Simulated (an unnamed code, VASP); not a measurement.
# Cross-check of Pt (free-standing triangular Pt monolayer, spacing 2.603 A) between VASP and the unnamed code, part 2 of 2

Aim: how closely do two programs agree when they are given the same cell, functional and k mesh? The cell is taken from a series of runs on this material, whose earlier steps may have relaxed, scaled, displaced or heated it; both programs get it as it stands.

VASP 6.6.1 and the unnamed code.

So far: Starting point; the unnamed code: single point, PBE, pair 1; VASP: single point, PBE, pair 1; Differences; the unnamed code: single point, PBE, pair 2; VASP: single point, PBE, pair 2.

## (6) VASP: single point, PBE, pair 2 (continued)

Level of this step: PBE, spin-polarised from a ferromagnetic start; plane waves and PAW (Pt) (VASP).

Numbers of over 12 decimals in the logs are rounded to 6 here.

From OUTCAR (step 6):

```text
[... 7 parts as in an earlier step ...]

[... 1 further part left out ...]
[key lines of the parts left out:]
E-fermi :  -4.0815
```

## (7) Comparison

What differs besides the data sets and the points named for the pairs above, as far as they apply: the data sets hold 18 valence electrons in the unnamed code (on its PAW soft_1 files) and 10 in VASP. Total energies have different zeros and are not compared.

Compared:

```tsv
quantity	unnamed code	VASP	difference
pressure (GPa)	-5.44	-5.43	-0.01
total moment (μB)	0.42	0.44	-0.02
moment on Pt1 (μB)	0.41	0.43	-0.03
```

Where the cell holds vacuum, a pressure given here is an average over it and none of the material.

## (8) the unnamed code: single point, PBE, pair 3

A single point takes one fixed geometry, so differences don't come from the geometry; what else differs is listed under the comparison.

The cell is taken from a series of runs on this material, whose earlier steps may have relaxed, scaled, displaced or heated it; both programs get it as it stands.

File input.yaml:

```yaml
crystal:
  lattice:
    - [3.03559356, 0.0, 0.0]
    - [-1.51779678, 2.62890099, 0.0]
    - [0.0, 0.0, 14.0]
  atoms:
    - { symbol: Pt, position: [0.0, 0.0, 0.5], spin: 0.6 }
magnetization:
  spin_polarized: true
kpoints:
  mp_grid: { grid: [26, 26, 1] }
hamiltonian:
  xc: pbe
  pseudopotentials: { kind: paw, paw: { folder: soft_1 } }
scf:
  occupations: { method: fermi_dirac, width: 0.05 }
  max_iter: 120
  convergence: { dr2_threshold: 1.0e-08 }
  lower_state_search: "off"
basis:
  ecutwfc: 420.0
output:
  stress: true
```

On the command line:

```bash
> dft run input.yaml --threads 1 --pin off --max-ram 2560MiB --backend cpu --events-out ev --progress --plain --runs-dir out
```

The program printed:

```text
[...]
Crystal: 1 atoms, lattice volume = 111.724 Å³
Basis set: ecut = 420 eV, 2147 PW (Γ)
Bands: 14, of which v1, the nominal top of the filled ones, is band 9 counted from 1 (8 counted from 0)
Symmetry: 24 space group operations
[...]
k-points: 70 of 676
[...]
Internal energy: -12522.675680 eV  (E = F + TS)
E sigma→0 (E₀):  -12522.689598 eV
Entropy (-TS):   -0.027837 eV (-27.837 meV/atom)
Fermi energy:    -2.578782 eV
[...]
--- Stress (GPa, compression-positive) ---
       -8.197711       0.000000       0.000000
       -0.000000      -8.197711       0.000000
        0.000000       0.000000      -0.000187
  P = ⅓ Tr σ = -5.4652 GPa (-54.652 kbar)
[key lines of the parts left out:]
SCF converged after 16 iterations
Magnetization: 0.5252 μB (9.2626 up, 8.7374 down)
Free energy (F): -12522.703517 eV
```

The job ended after 33 s (1 thread of Intel Xeon at 2.50GHz (Skylake/Cascade Lake), shared host; peak memory 0.47 GiB).

## (9) VASP: single point, PBE, pair 3

The same cell, functional, mesh and smearing now go to VASP, with its own data sets.

File INCAR:

```
SYSTEM = Pt
PREC = Accurate
ENCUT = 500
EDIFF = 1E-06
NELM = 200
ISMEAR = -1
SIGMA = 0.05
LREAL = .FALSE.
ALGO = Normal
GGA = PE
NBANDS = 12
ISPIN = 2
MAGMOM = 0.51
LASPH = .TRUE.
LMAXMIX = 4
LORBIT = 11
LWAVE = .FALSE.
LCHARG = .FALSE.
ISIF = 2
GGA_COMPAT = .FALSE.
KPAR = 2
```

File POSCAR:

```
Pt
1.0
    3.0355935600      0.0000000000      0.0000000000
   -1.5177967800      2.6289009900      0.0000000000
    0.0000000000      0.0000000000     14.0000000000
Pt
1
Direct
    0.0000000000      0.0000000000      0.5000000000
```

File KPOINTS:

```
Automatic mesh
0
Gamma
26 26 1
0 0 0
```

The projector-augmented-wave data sets are Pt (PBE family, release 64).

On the command line:

```bash
> mpirun -np 2 vasp_std
```

The program printed:

```text
[... set-up lines as in an earlier step ...]
 entering main loop
       N       E                     dE             d eps       ncg     rms          rms(c)
DAV:   1     0.505729464617E+02    0.50573E+02   -0.31529E+03  3360   0.553E+02
DAV:   2    -0.201226953445E+01   -0.52585E+02   -0.46238E+02  4584   0.110E+02
DAV:   3    -0.441072686630E+01   -0.23985E+01   -0.23124E+01  3876   0.256E+01
DAV:   4    -0.442744137386E+01   -0.16715E-01   -0.16709E-01  3956   0.248E+00
[...]
DAV:  17    -0.409064805372E+01   -0.54262E-05   -0.37823E-07  3536   0.218E-03    0.104E-03
DAV:  18    -0.409064920448E+01   -0.11508E-05   -0.58765E-08  3532   0.121E-03    0.675E-04
DAV:  19    -0.409065012414E+01   -0.91967E-06   -0.39739E-08  3536   0.841E-04
   1 F= -.40906501E+01 E0= -.40760943E+01  d E =-.291116E-01  mag=     0.5490
```

OUTCAR, selected parts (step 9):

```text
  Total       -5.6893910     -5.6893903     -0.0114323      0.0000000      0.0000000      0.0000000
  in kB      -81.5887864    -81.5887772     -0.1639448      0.0000000      0.0000000      0.0000000
  external PRESSURE =     -54.4471695 kB  Pullay stress =       0.0000000 kB

 POSITION                                       TOTAL-FORCE (eV/Angst)
 -----------------------------------------------------------------------------------
      0.00000      0.00000      7.00000        -0.000000      0.000000      0.000000
 -----------------------------------------------------------------------------------
    total drift:                                0.000000      0.000000      0.000000

  FREE ENERGIE OF THE ION-ELECTRON SYSTEM (eV)
  ---------------------------------------------------
  free  energy   TOTEN  =        -4.0906501241 eV

  energy  without entropy=       -4.0615385020  energy(sigma->0) =       -4.07609431

 magnetization (x)
# of ion       s       p       d       tot
------------------------------------------
    1        0.009  -0.000   0.528   0.537

[... 1 part as in an earlier step ...]

[... 2 further parts left out ...]
[key lines of the parts left out:]
E-fermi :  -4.2169
```

## (10) Differences

What differs besides the data sets and the points named for the pairs above, as far as they apply: the data sets hold 18 valence electrons in the unnamed code (on its PAW soft_1 files) and 10 in VASP. Total energies have different zeros and are not compared.

Compared:

```tsv
quantity	unnamed code	VASP	difference
pressure (GPa)	-5.47	-5.44	-0.02
total moment (μB)	0.53	0.55	-0.02
moment on Pt1 (μB)	0.51	0.54	-0.03
```

Where the cell holds vacuum, a pressure given here is an average over it and none of the material.

## (11) Summary of results

| Property | Result |
| --- | --- |
| difference in total moment (single point, PBE, pair 1) | -0.021 μB |
| difference in total moment (single point, PBE, pair 2) | -0.021 μB |
| difference in total moment (single point, PBE, pair 3) | -0.024 μB |

In words: The difference in total moment is -0.021 μB (single point, PBE, pair 1). The data sets hold unlike numbers of valence electrons (18 in the unnamed code and 10 in VASP), so part of the differences may come from the potentials. Pairs 1 and 2 hold one cell, so they aren't independent. 4 further pairs of this series are not shown here. How closely two codes agree says nothing of how well the functional describes the real material.

[Lines on the potential files, build, host, timing and source positions are cut from VASP's logs without a mark.]

[Logs are printed without paths, hosts, clocks, repeated set-up lines and the standing remarks that a program may print on its own settings, such as how far it seeks lower states.]

[Hosts, paths, dates, database ids (printed as entryN), source tags and the programs' standing remarks are cut or masked in the printed files.]

[VASP runs that did not converge can be left out without a line of their own.]
